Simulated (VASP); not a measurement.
Level of theory: revPBE GGA, VASP's PBE PAW potentials (set 64) (plane waves; VASP).

The input files of a VASP run:

File KPOINTS:
```
Automatic mesh
0
Gamma
4 4 3
0 0 0
```

INCAR:
```
! general
SYSTEM  = PbI2
PREC    = Accurate
ENCUT   = 300
LREAL   = .FALSE.
LASPH   = .TRUE.

! electronic loop
EDIFF   = 1E-6
NELM    = 100
ALGO    = Normal
LMAXMIX = 4

! smearing
ISMEAR  = 0
SIGMA   = 0.01

! functional
GGA     = RE

! ions
ISIF    = 2

! output
LWAVE   = .FALSE.
LCHARG  = .FALSE.
```

POSCAR:
```
PbI2
1
    4.6685040000     0.0000000000     0.0000000000
   -2.3342520000     4.0430430000     0.0000000000
    0.0000000000     0.0000000000     7.3448400000
Pb I
1 2
Direct
  0.0000000000   0.0000000000   0.0000000000
  0.6666670000   0.3333330000   0.7409500000
  0.3333330000   0.6666670000   0.2590500000
```

POTCAR, in this order: Pb_d I (PBE.64 set). Program: vasp_std.

What VASP printed:

**OUTCAR**
```
 ion  position               nearest neighbor table
   1  0.000  0.000  0.000-   2 3.30   3 3.30   3 3.30   2 3.30   2 3.30   3 3.30
   2  0.667  0.333  0.741-   1 3.30   1 3.30   1 3.30
   3  0.333  0.667  0.259-   1 3.30   1 3.30   1 3.30
  LATTYP: Found a hexagonal cell.
 ALAT       =     4.6685040000
 C/A-ratio  =     1.5732748649
 Subroutine PRICEL returns:
 Original cell was already a primitive cell.
 Subroutine GETGRP returns: Found 12 space group operations
The static configuration has the point symmetry D_3d.
The dynamic configuration has the point symmetry D_3d.
 Subroutine INISYM returns: Found 12 space group operations
 Subroutine IBZKPT returns following result:
 Found      9 irreducible k-points:

 Following reciprocal coordinates:
            Coordinates               Weight
  0.000000  0.000000  0.000000      1.000000
  0.250000 -0.000000  0.000000      6.000000
  0.500000 -0.000000  0.000000      3.000000
  0.250000  0.250000  0.000000      6.000000
  0.000000  0.000000  0.333333      2.000000
  0.250000 -0.000000  0.333333      6.000000
  0.000000  0.250000  0.333333      6.000000
...
```

OSZICAR:
```
       N       E                     dE             d eps       ncg     rms          rms(c)
DAV:   1     0.187998963540E+03    0.18800E+03   -0.88162E+03   332   0.870E+02
DAV:   2     0.526392475510E+01   -0.18274E+03   -0.17994E+03   448   0.279E+02
DAV:   3    -0.775360692206E+01   -0.13018E+02   -0.12979E+02   374   0.797E+01
DAV:   4    -0.812906874639E+01   -0.37546E+00   -0.37535E+00   474   0.202E+01
DAV:   5    -0.813168087347E+01   -0.26121E-02   -0.26121E-02   382   0.125E+00    0.326E+00
DAV:   6    -0.788360961284E+01    0.24807E+00   -0.63711E-01   404   0.495E+00    0.226E+00
DAV:   7    -0.787968883752E+01    0.39208E-02   -0.23689E-01   384   0.239E+00    0.123E+00
DAV:   8    -0.788662703881E+01   -0.69382E-02   -0.32766E-02   328   0.166E+00    0.254E-01
DAV:   9    -0.788659558927E+01    0.31450E-04   -0.56646E-03   360   0.586E-01    0.118E-01
DAV:  10    -0.788695336247E+01   -0.35777E-03   -0.88036E-04   334   0.219E-01    0.385E-02
DAV:  11    -0.788701876631E+01   -0.65404E-04   -0.11995E-04   338   0.636E-02    0.160E-02
DAV:  12    -0.788702621142E+01   -0.74451E-05   -0.20592E-05   372   0.251E-02    0.557E-03
DAV:  13    -0.788702749268E+01   -0.12813E-05   -0.28459E-06   306   0.976E-03    0.540E-03
DAV:  14    -0.788702769024E+01   -0.19756E-06   -0.53967E-07   214   0.498E-03
   1 F= -.78870277E+01 E0= -.78870277E+01  d E =-.110261E-49
```

OUTCAR:
```
------------------------ aborting loop because EDIFF is reached ----------------------------------------
  FORCE on cell =-STRESS in cart. coord.  units (eV):
  Direction    XX          YY          ZZ          XY          YZ          ZX
  --------------------------------------------------------------------------------------
  Total        0.4049071      0.4049071      0.3232473      0.0000000     -0.0000000      0.0000000
  in kB        4.6794793      4.6794792      3.7357430      0.0000000     -0.0000000      0.0000000
  external PRESSURE =       4.3649005 kB  Pullay stress =       0.0000000 kB
  volume of cell :      138.63
      direct lattice vectors                 reciprocal lattice vectors
     4.668504000  0.000000000  0.000000000     0.214201380  0.123669226  0.000000000
    -2.334252000  4.043043000  0.000000000     0.000000000  0.247338453  0.000000000
     0.000000000  0.000000000  7.344840000     0.000000000  0.000000000  0.136150005
  FREE ENERGIE OF THE ION-ELECTRON SYSTEM (eV)
  ---------------------------------------------------
  free  energy   TOTEN  =        -7.8870276902 eV

  energy  without entropy=       -7.8870276902  energy(sigma->0) =       -7.88702769
```
(Selected blocks of OUTCAR.)

At this cut-off the stress carries a Pulay error, which pulls relaxed volumes low.

The structure comes from a computed database's PbI2 entry; how it stands against other phases isn't given here. The cell was not relaxed at this level.
